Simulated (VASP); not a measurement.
All values below come from PBE GGA, VASP's PBE PAW potentials (set 64) (plane waves; VASP 6.6.1).

VASP ran on this input.

### POSCAR
```
Zn35O36
1
    4.9323206951    -8.5430314022     0.0000000000
    4.9323206951     8.5430314022     0.0000000000
    0.0000000000     0.0000000000    10.5847754187
Zn O
35 36
Direct
  0.2222220000   0.1111110000   0.2500000000
  0.1111110000   0.2222220000   0.0000000000
  0.2222220000   0.1111110000   0.7500000000
  0.1111110000   0.2222220000   0.5000000000
  0.2222220000   0.4444440000   0.2500000000
  0.1111110000   0.5555560000   0.0000000000
  0.2222220000   0.4444440000   0.7500000000
  0.1111110000   0.5555560000   0.5000000000
  0.2222220000   0.7777780000   0.2500000000
  0.1111110000   0.8888890000   0.0000000000
  0.2222220000   0.7777780000   0.7500000000
  0.1111110000   0.8888890000   0.5000000000
  0.5555560000   0.1111110000   0.2500000000
  0.4444440000   0.2222220000   0.0000000000
  0.5555560000   0.1111110000   0.7500000000
  0.4444440000   0.2222220000   0.5000000000
  0.5555560000   0.4444440000   0.2500000000
  0.4444440000   0.5555560000   0.0000000000
  0.5555560000   0.4444440000   0.7500000000
  0.5555560000   0.7777780000   0.2500000000
  0.4444440000   0.8888890000   0.0000000000
  0.5555560000   0.7777780000   0.7500000000
  0.4444440000   0.8888890000   0.5000000000
  0.8888890000   0.1111110000   0.2500000000
  0.7777780000   0.2222220000   0.0000000000
  0.8888890000   0.1111110000   0.7500000000
  0.7777780000   0.2222220000   0.5000000000
  0.8888890000   0.4444440000   0.2500000000
  0.7777780000   0.5555560000   0.0000000000
  0.8888890000   0.4444440000   0.7500000000
  0.7777780000   0.5555560000   0.5000000000
  0.8888890000   0.7777780000   0.2500000000
  0.7777780000   0.8888890000   0.0000000000
  0.8888890000   0.7777780000   0.7500000000
  0.7777780000   0.8888890000   0.5000000000
  0.2222220000   0.1111110000   0.4410000000
  0.1111110000   0.2222220000   0.1910000000
  0.2222220000   0.1111110000   0.9410000000
  0.1111110000   0.2222220000   0.6910000000
  0.2230370000   0.4445880000   0.4365480000
  0.1111110000   0.5555560000   0.1910000000
  0.2222220000   0.4444440000   0.9410000000
  0.1111110000   0.5555560000   0.6910000000
  0.2222220000   0.7777780000   0.4410000000
  0.1111110000   0.8888890000   0.1910000000
  0.2222220000   0.7777780000   0.9410000000
  0.1111110000   0.8888890000   0.6910000000
  0.5555560000   0.1111110000   0.4410000000
  0.4444440000   0.2222220000   0.1910000000
  0.5555560000   0.1111110000   0.9410000000
  0.4444440000   0.2222220000   0.6910000000
  0.5520270000   0.4441260000   0.4382520000
  0.4444440000   0.5555560000   0.1910000000
  0.5555560000   0.4444440000   0.9410000000
  0.4435870000   0.5494460000   0.6902590000
  0.5516210000   0.7788250000   0.4364690000
  0.4444440000   0.8888890000   0.1910000000
  0.5555560000   0.7777780000   0.9410000000
  0.4444440000   0.8888890000   0.6910000000
  0.8888890000   0.1111110000   0.4410000000
  0.7777780000   0.2222220000   0.1910000000
  0.8888890000   0.1111110000   0.9410000000
  0.7777780000   0.2222220000   0.6910000000
  0.8888890000   0.4444440000   0.4410000000
  0.7777780000   0.5555560000   0.1910000000
  0.8888890000   0.4444440000   0.9410000000
  0.7777780000   0.5555560000   0.6910000000
  0.8888890000   0.7777780000   0.4410000000
  0.7777780000   0.8888890000   0.1910000000
  0.8888890000   0.7777780000   0.9410000000
  0.7777780000   0.8888890000   0.6910000000
```

File KPOINTS:
```
Automatic mesh
0
Gamma
1 1 1
0 0 0
```

**INCAR**
```
SYSTEM = Zn35O36
PREC = Normal
ENCUT = 400
EDIFF = 1E-5
NELM = 100
ALGO = Fast
LREAL = Auto
LASPH = .TRUE.
ISMEAR = 0
SIGMA = 0.05
GGA = PE
LMAXMIX = 4
LWAVE = .TRUE.
LCHARG = .FALSE.
NELMIN = 4
ISYM = 0
NELECT = 635.0
ISPIN = 2
NUPDOWN = 3
MAGMOM = 71*0.0423
LORBIT = 10
IBRION = 2
ISIF = 2
NSW = 60
EDIFFG = -0.03
```

POTCAR, in this order: Zn O (PBE.64 set). Program: vasp_gam.

What will the output report for the number of irreducible k-points (NKPTS), largest plane-wave count, FFT grid (NGX, NGY, NGZ)?

```yaml
number of irreducible k-points (NKPTS): 1
largest_plane_wave_count: 8073
FFT grid (NGX, NGY, NGZ): 48 × 48 × 54
```

The cell is a supercell with a defect, built from ZnO (wurtzite): vac_Zn, charge +1.
